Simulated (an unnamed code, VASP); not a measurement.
## BeAsPt: VASP beside the unnamed code

Aim: how closely do two programs agree when they are given the same cell, functional and k mesh? The cell is generated by rule, not measured, and may not be a known phase. The cell is taken from a series of runs on this material, whose earlier steps may have relaxed, scaled, displaced or heated it; both programs get it as it stands.

Program: the unnamed code. Level of theory: plane waves, with VASP 6.6.1 beside it; PBEsol. Results are calculated unless marked as measured.

The structure was built from a prototype and need not be the compound's stable phase.

## 1. Set-up

The structure is hexagonal, space group P-6m2 (No. 187). The conventional cell has a = 4.257 Å, b = 4.257 Å, c = 5.491 Å, α = 90.00°, β = 90.00°, γ = 120.00°. Be has 2 Be at 2.75 Å and 6 As at 2.75 Å and 6 Pt at 2.82 Å nearest. Nearest to Be lie 2 Be at 2.75 Å and 6 Pt at 2.81 Å. Nearest to As lie 3 Pt at 2.46 Å and 1 As at 2.47 Å and 3 Be at 2.75 Å. Nearest to Pt lie 3 As at 2.46 Å and 2 Pt at 2.74 to 2.75 Å and 6 Be at 2.81 to 2.82 Å. Farther neighbours are not listed.

## 2. VASP: zone-centre phonons, PBEsol

Second derivatives magnify differences that forces hide, and they need a tight electronic threshold.

Lines of VASP's logs that name or quote its potential files are left out.

Input file INCAR:

```
SYSTEM = BeAsPt
PREC = Accurate
ENCUT = 600
EDIFF = 1E-08
NELM = 120
ISMEAR = 1
SIGMA = 0.2
LREAL = .FALSE.
ALGO = Normal
GGA = PS
NBANDS = 23
LASPH = .TRUE.
LORBIT = 11
LWAVE = .FALSE.
LCHARG = .FALSE.
ISIF = 2
IBRION = 8
GGA_COMPAT = .FALSE.
KPAR = 2
```

Input file POSCAR:

```
BeAsPt
1.0
    4.2566219972      0.0000000000      0.0000000000
   -2.1283109986      3.6863427839      0.0000000000
    0.0000000000      0.0000000000      5.4907763252
Be As Pt
2 2 2
Direct
    0.0000000000      0.0000000000      0.5000000000
    0.0000000000      0.0000000000      0.0000000000
    0.6666666667      0.3333333333      0.7247099966
    0.6666666667      0.3333333333      0.2752900034
    0.3333333333      0.6666666667      0.7501605389
    0.3333333333      0.6666666667      0.2498394611
```

Input file KPOINTS:

```
Automatic mesh
0
Gamma
9 9 8
0 0 0
```

The projector-augmented-wave data sets are Be, As and Pt (PBE family, release 64).

Launch:

```console
$ mpirun -np 2 vasp_std
```

Numbers of over 12 decimals in the logs are rounded to 6 here.

What it wrote:

```text
[banner, memory and clock lines left out]
running    2 mpi-ranks, on    1 nodes
 distrk:  each k-point on    1 cores,    2 groups
 distr:  one band on    1 cores,    1 groups

 POSCAR found type information on POSCAR BeAsPt
 POSCAR found :  3 types and       6 ions
|                                                                             |
|               ----> ADVICE to this user running VASP <----                  |
|                                                                             |
|     You enforced a specific xc type in the INCAR file but a different       |
|     [... a line on the potential file left out ...]
|     I HOPE YOU KNOW WHAT YOU ARE DOING!                                     |
|                                                                             |

 LDA part: xc-table for (Slater+PW92), standard interpolation
 POSCAR, INCAR and KPOINTS ok, starting setup
 FFT: planning ... GRIDC
 FFT: planning ... GRID_SOFT
 FFT: planning ... GRID
 WAVECAR not read
 entering main loop
       N       E                     dE             d eps       ncg     rms          rms(c)
DAV:   1     0.170548529906E+03    0.17055E+03   -0.17253E+04  2760   0.151E+03
DAV:   2    -0.225698122008E+02   -0.19312E+03   -0.18147E+03  3173   0.268E+02
DAV:   3    -0.328186627984E+02   -0.10249E+02   -0.99456E+01  3738   0.665E+01
DAV:   4    -0.330209749469E+02   -0.20231E+00   -0.20178E+00  3205   0.988E+00
DAV:   5    -0.330264532370E+02   -0.54783E-02   -0.54758E-02  3823   0.149E+00    0.167E+01
DAV:   6    -0.320128074598E+02    0.10136E+01   -0.82390E+00  3361   0.204E+01    0.901E+00
DAV:   7    -0.317424122405E+02    0.27040E+00   -0.13017E+00  3109   0.894E+00    0.472E+00
DAV:   8    -0.316895366516E+02    0.52876E-01   -0.12513E-01  3362   0.223E+00    0.816E-01
DAV:   9    -0.316849692942E+02    0.45674E-02   -0.11913E-02  3325   0.827E-01    0.295E-01
DAV:  10    -0.316847601012E+02    0.20919E-03   -0.15467E-03  3500   0.224E-01    0.400E-02
DAV:  11    -0.316847549711E+02    0.51302E-05   -0.14512E-04  3315   0.827E-02    0.199E-02
DAV:  12    -0.316847511006E+02    0.38704E-05   -0.19099E-05  3376   0.359E-02    0.689E-03
DAV:  13    -0.316847509751E+02    0.12557E-06   -0.16523E-06  3347   0.747E-03    0.152E-03
DAV:  14    -0.316847510099E+02   -0.34797E-07   -0.76113E-08  3577   0.168E-03    0.329E-04
DAV:  15    -0.316847509925E+02    0.17380E-07   -0.53403E-09  2143   0.518E-04    0.127E-04
DAV:  16    -0.316847509907E+02    0.18115E-08   -0.85281E-10  2220   0.204E-04
   1 F= -.31684751E+02 E0= -.31683933E+02  d E =-.245530E-02
 Linear response reoptimize wavefunctions to high precision
DAV:   1    -0.316847509916E+02   -0.95497E-09   -0.13902E-10  1982   0.116E-04
DAV:   2    -0.316847509916E+02    0.32287E-10   -0.28894E-11  1982   0.400E-05
 Linear response DOF=           8
 Linear response progress:
  Degree of freedom:   1/  8
       N       E                     dE             d eps       ncg     rms          rms(c)
RMM:   1    -0.762457011185E-02   -0.76246E-02   -0.92079E-04 22664   0.454E-01
RMM:   2    -0.716158078137E-02    0.46299E-03   -0.45159E-04 15136   0.921E-02    0.412E-02
RMM:   3    -0.717859362760E-02   -0.17013E-04   -0.67434E-05 15896   0.342E-02    0.217E-02
RMM:   4    -0.722691043207E-02   -0.48317E-04   -0.35238E-05 15697   0.244E-02    0.428E-03
RMM:   5    -0.722876713656E-02   -0.18567E-05   -0.16755E-06 16180   0.595E-03    0.782E-04
RMM:   6    -0.722877110714E-02   -0.39706E-08   -0.14314E-07 16211   0.129E-03    0.315E-04
RMM:   7    -0.722758323183E-02    0.11879E-05   -0.49290E-08 16331   0.475E-04    0.758E-05
RMM:   8    -0.722755325189E-02    0.29980E-07   -0.30399E-08 16663   0.130E-04    0.197E-05
RMM:   9    -0.722751340266E-02    0.39849E-07   -0.64528E-09 16870   0.360E-05    0.962E-06
RMM:  10    -0.722749284981E-02    0.20553E-07   -0.49532E-10 16833   0.119E-05    0.365E-06
RMM:  11    -0.722750294238E-02   -0.10093E-07    0.26558E-10 16739   0.665E-06    0.514E-07
RMM:  12    -0.722750445726E-02   -0.15149E-08   -0.46040E-11 13753   0.255E-06    0.338E-07
 first order change of Fermi-energy   0.17178E-04
 force on displaced ion       1 direction 1 :   0.335  -0.000   0.000
 Linear response progress:
  Degree of freedom:   2/  8
       N       E                     dE             d eps       ncg     rms          rms(c)
RMM:   1    -0.874011833078E-02   -0.87401E-02   -0.40193E-04  9649   0.468E-01
RMM:   2    -0.788307378730E-02    0.85704E-03   -0.55315E-04  5971   0.104E-01    0.569E-02
RMM:   3    -0.789798107449E-02   -0.14907E-04   -0.20284E-04  6018   0.693E-02    0.373E-02
RMM:   4    -0.791225572920E-02   -0.14275E-04   -0.39865E-05  6075   0.300E-02    0.159E-02
RMM:   5    -0.794627991525E-02   -0.34024E-04   -0.12923E-05  6123   0.152E-02    0.432E-03
RMM:   6    -0.794923883761E-02   -0.29589E-05   -0.86564E-07  6473   0.293E-03    0.166E-03
RMM:   7    -0.794720831546E-02    0.20305E-05   -0.18586E-07  6258   0.141E-03    0.284E-04
RMM:   8    -0.794718365421E-02    0.24661E-07   -0.20830E-08  6470   0.335E-04    0.916E-05
RMM:   9    -0.794711057545E-02    0.73079E-07    0.32149E-09  6490   0.106E-04    0.267E-05
RMM:  10    -0.794705675930E-02    0.53816E-07    0.40058E-09  6546   0.370E-05    0.685E-06
RMM:  11    -0.794704575287E-02    0.11006E-07    0.17394E-11  6757   0.103E-05    0.274E-06
[...]
RMM:   9    -0.773350754553E-02    0.99335E-07   -0.47940E-09  6460   0.969E-05    0.180E-05
RMM:  10    -0.773346411946E-02    0.43426E-07   -0.41605E-09  6627   0.269E-05    0.560E-06
RMM:  11    -0.773344954855E-02    0.14571E-07   -0.39534E-09  6691   0.899E-06    0.285E-06
RMM:  12    -0.773344761031E-02    0.19382E-08   -0.70883E-10  5838   0.366E-06    0.490E-07
 first order change of Fermi-energy  -0.17751E-04
 force on displaced ion       2 direction 3 :  -0.000  -0.000   0.115
 Linear response progress:
  Degree of freedom:   5/  8
       N       E                     dE             d eps       ncg     rms          rms(c)
RMM:   1    -0.447411812020E-01   -0.44741E-01    0.78028E-02 40201   0.107E+00
RMM:   2    -0.432071152191E-01    0.15341E-02   -0.26637E-03 24165   0.238E-01    0.133E-01
RMM:   3    -0.431260550213E-01    0.81060E-04   -0.18580E-04 25535   0.624E-02    0.754E-02
RMM:   4    -0.431366042581E-01   -0.10549E-04   -0.87602E-05 25187   0.432E-02    0.118E-02
RMM:   5    -0.431398552164E-01   -0.32510E-05   -0.58037E-06 25732   0.133E-02    0.142E-03
RMM:   6    -0.431424751224E-01   -0.26199E-05    0.25120E-07 26581   0.233E-03    0.755E-04
RMM:   7    -0.431451722796E-01   -0.26972E-05    0.11380E-07 25917   0.830E-04    0.162E-04
RMM:   8    -0.431452009623E-01   -0.28683E-07   -0.70335E-08 26791   0.234E-04    0.884E-05
RMM:   9    -0.431450918794E-01    0.10908E-06    0.14236E-08 26663   0.937E-05    0.367E-05
RMM:  10    -0.431450520800E-01    0.39799E-07    0.31779E-08 27217   0.359E-05    0.101E-05
RMM:  11    -0.431450382699E-01    0.13810E-07   -0.37357E-10 27031   0.132E-05    0.250E-06
RMM:  12    -0.431450365890E-01    0.16809E-08   -0.14019E-09 26451   0.565E-06    0.687E-07
 first order change of Fermi-energy  -0.15717E-05
 force on displaced ion       3 direction 1 :  -7.716   0.000   0.000
 Linear response progress:
  Degree of freedom:   6/  8
       N       E                     dE             d eps       ncg     rms          rms(c)
RMM:   1    -0.499487673434E-01   -0.49949E-01    0.54552E-02  9418   0.920E-01
RMM:   2    -0.487366544029E-01    0.12121E-02   -0.17804E-03  6030   0.189E-01    0.716E-02
RMM:   3    -0.487719681587E-01   -0.35314E-04   -0.10450E-04  6411   0.405E-02    0.402E-02
RMM:   4    -0.488103179595E-01   -0.38350E-04   -0.23984E-05  6306   0.242E-02    0.141E-02
RMM:   5    -0.488254995972E-01   -0.15182E-04   -0.50548E-06  6330   0.110E-02    0.346E-03
RMM:   6    -0.488255143976E-01   -0.14800E-07   -0.63425E-07  6560   0.307E-03    0.123E-03
RMM:   7    -0.488251057812E-01    0.40862E-06   -0.19478E-08  6485   0.129E-03    0.621E-04
RMM:   8    -0.488252886444E-01   -0.18286E-06   -0.35986E-08  6483   0.624E-04    0.160E-04
RMM:   9    -0.488253545632E-01   -0.65919E-07    0.20476E-08  6684   0.168E-04    0.721E-05
RMM:  10    -0.488254517436E-01   -0.97180E-07    0.27835E-08  6541   0.703E-05    0.113E-05
RMM:  11    -0.488254020906E-01    0.49653E-07    0.34329E-08  6867   0.181E-05    0.469E-06
RMM:  12    -0.488253896101E-01    0.12481E-07   -0.73204E-09  6575   0.839E-06    0.107E-06
RMM:  13    -0.488253897217E-01   -0.11166E-09   -0.78691E-09  5559   0.480E-06    0.377E-07
 first order change of Fermi-energy  -0.29991E+00
 force on displaced ion       3 direction 3 :  -0.000   0.000  -7.183
 Linear response progress:
  Degree of freedom:   7/  8
       N       E                     dE             d eps       ncg     rms          rms(c)
RMM:   1    -0.263788502429E+00   -0.26379E+00   -0.28552E-01 25643   0.306E+00
RMM:   2    -0.256672289832E+00    0.71162E-02   -0.67245E-03 22468   0.457E-01    0.148E-01
RMM:   3    -0.256777863597E+00   -0.10557E-03   -0.23323E-04 24393   0.900E-02    0.896E-02
RMM:   4    -0.257276153923E+00   -0.49829E-03   -0.37570E-04 24902   0.100E-01    0.139E-02
RMM:   5    -0.257202602028E+00    0.73552E-04   -0.16088E-05 25350   0.243E-02    0.719E-03
RMM:   6    -0.257192879111E+00    0.97229E-05   -0.21866E-06 25994   0.613E-03    0.157E-03
RMM:   7    -0.257171564750E+00    0.21314E-04   -0.60301E-07 25808   0.258E-03    0.848E-04
RMM:   8    -0.257164047970E+00    0.75168E-05   -0.99835E-07 25529   0.151E-03    0.844E-05
RMM:   9    -0.257163542359E+00    0.50561E-06   -0.25256E-07 26881   0.357E-04    0.398E-05
RMM:  10    -0.257163509983E+00    0.32376E-07   -0.31497E-07 26649   0.760E-05    0.222E-05
RMM:  11    -0.257163504860E+00    0.51228E-08   -0.10692E-07 26822   0.335E-05    0.846E-06
RMM:  12    -0.257163530913E+00   -0.26053E-07   -0.39831E-08 27048   0.196E-05    0.154E-06
RMM:  13    -0.257163543403E+00   -0.12490E-07   -0.23869E-08 26398   0.117E-05    0.817E-07
RMM:  14    -0.257163551530E+00   -0.81268E-08   -0.45901E-09 20648   0.930E-06    0.354E-07
 first order change of Fermi-energy   0.91758E-05
 force on displaced ion       5 direction 1 :  -6.059   0.001  -0.000
 Linear response progress:
  Degree of freedom:   8/  8
       N       E                     dE             d eps       ncg     rms          rms(c)
RMM:   1    -0.271608447381E+00   -0.27161E+00   -0.27938E-01  6319   0.301E+00
RMM:   2    -0.264981851323E+00    0.66266E-02   -0.61272E-03  5678   0.425E-01    0.144E-01
RMM:   3    -0.264657437560E+00    0.32441E-03   -0.50345E-04  6014   0.121E-01    0.810E-02
RMM:   4    -0.264780414910E+00   -0.12298E-03   -0.54327E-04  6174   0.113E-01    0.232E-02
RMM:   5    -0.264812130033E+00   -0.31715E-04   -0.25918E-05  6358   0.281E-02    0.128E-02
RMM:   6    -0.264805983333E+00    0.61467E-05   -0.89791E-06  6079   0.144E-02    0.446E-03
RMM:   7    -0.264800639921E+00    0.53434E-05   -0.52263E-07  6419   0.421E-03    0.139E-03
RMM:   8    -0.264791940740E+00    0.86992E-05   -0.53893E-07  6272   0.285E-03    0.829E-04
RMM:   9    -0.264783324818E+00    0.86159E-05   -0.63986E-07  6448   0.721E-04    0.353E-04
RMM:  10    -0.264778506838E+00    0.48180E-05   -0.11504E-08  6308   0.570E-04    0.501E-05
RMM:  11    -0.264778365022E+00    0.14182E-06    0.17892E-07  6586   0.132E-04    0.115E-05
RMM:  12    -0.264778385134E+00   -0.20113E-07   -0.38590E-08  6737   0.284E-05    0.713E-06
RMM:  13    -0.264778405805E+00   -0.20670E-07   -0.14145E-09  6516   0.180E-05    0.127E-06
RMM:  14    -0.264778424818E+00   -0.19013E-07   -0.17898E-08  6399   0.109E-05    0.530E-07
RMM:  15    -0.264778419744E+00    0.50740E-08    0.94740E-10  5236   0.865E-06    0.177E-07
 first order change of Fermi-energy   0.64625E-01
 force on displaced ion       5 direction 3 :  -0.000   0.000 -10.599
 Linear response finished
```

(Continued in part 2 of 2.)

[Lines on the potential files, build, host, timing and source positions are cut from VASP's logs without a mark.]

[Logs are printed without paths, hosts, clocks, repeated set-up lines and the standing remarks that a program may print on its own settings, such as how far it seeks lower states.]

[Hosts, paths, dates, database ids (printed as entryN), source tags and the programs' standing remarks are cut or masked in the printed files.]

[VASP runs that did not converge can be left out without a line of their own.]
